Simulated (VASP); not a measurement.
OSZICAR of a VASP run on ZnS (zinc blende):

**OSZICAR**
```
       N       E                     dE             d eps       ncg     rms          rms(c)
DAV:   1     0.740223872347E+02    0.74022E+02   -0.90086E+03  2470   0.162E+03
DAV:   2    -0.157673841750E+02   -0.89790E+02   -0.85465E+02  2650   0.284E+02
DAV:   3    -0.218357303769E+02   -0.60683E+01   -0.60401E+01  3075   0.758E+01
DAV:   4    -0.219098153133E+02   -0.74085E-01   -0.74059E-01  2730   0.876E+00
DAV:   5    -0.219108401052E+02   -0.10248E-02   -0.10248E-02  3055   0.103E+00    0.757E+00
DAV:   6    -0.188142859055E+02    0.30966E+01   -0.20645E+00  2875   0.492E+01    0.682E+00
DAV:   7    -0.187596359194E+02    0.54650E-01   -0.68916E-01  2625   0.167E+01    0.357E+00
DAV:   8    -0.188141364060E+02   -0.54500E-01   -0.12915E-01  2520   0.529E+00    0.158E+00
DAV:   9    -0.188027173632E+02    0.11419E-01   -0.12386E-01  2480   0.406E+00    0.396E-01
DAV:  10    -0.188279789999E+02   -0.25262E-01   -0.47247E-02  2490   0.244E+00    0.152E-01
DAV:  11    -0.188350886834E+02   -0.71097E-02   -0.33206E-03  2715   0.794E-01    0.602E-02
DAV:  12    -0.188279131898E+02    0.71755E-02   -0.31392E-03  2495   0.809E-01    0.898E-02
DAV:  13    -0.188352951072E+02   -0.73819E-02   -0.18430E-03  2540   0.546E-01    0.178E-02
DAV:  14    -0.188354050551E+02   -0.10995E-03   -0.57076E-05  2770   0.901E-02    0.111E-02
DAV:  15    -0.188354059714E+02   -0.91628E-06   -0.14944E-06  2925   0.138E-02    0.939E-03
DAV:  16    -0.188354078659E+02   -0.18945E-05   -0.11558E-06  2625   0.260E-02    0.615E-03
DAV:  17    -0.188354111998E+02   -0.33339E-05   -0.18803E-06  2540   0.273E-02    0.439E-03
DAV:  18    -0.188354111124E+02    0.87416E-07   -0.28835E-07  2477   0.104E-02
   1 F= -.18835411E+02 E0= -.18835411E+02  d E =-.199962E-11
```

Question: Which electronic solver shows in the log?

Answer: It is blocked Davidson (ALGO = Normal, or the opening steps of other solvers). The INCAR had ALGO = Normal.

Question: Can the final energy be trusted as converged?

Answer: The run converged. It stopped with EDIFF = 1E-7, NELM = 100 (r2SCAN meta-GGA, plane waves, VASP's PBE PAW potentials (set 64)).

The compound is ZnS in the zinc blende structure. This cell was strained or had an atom moved on purpose.
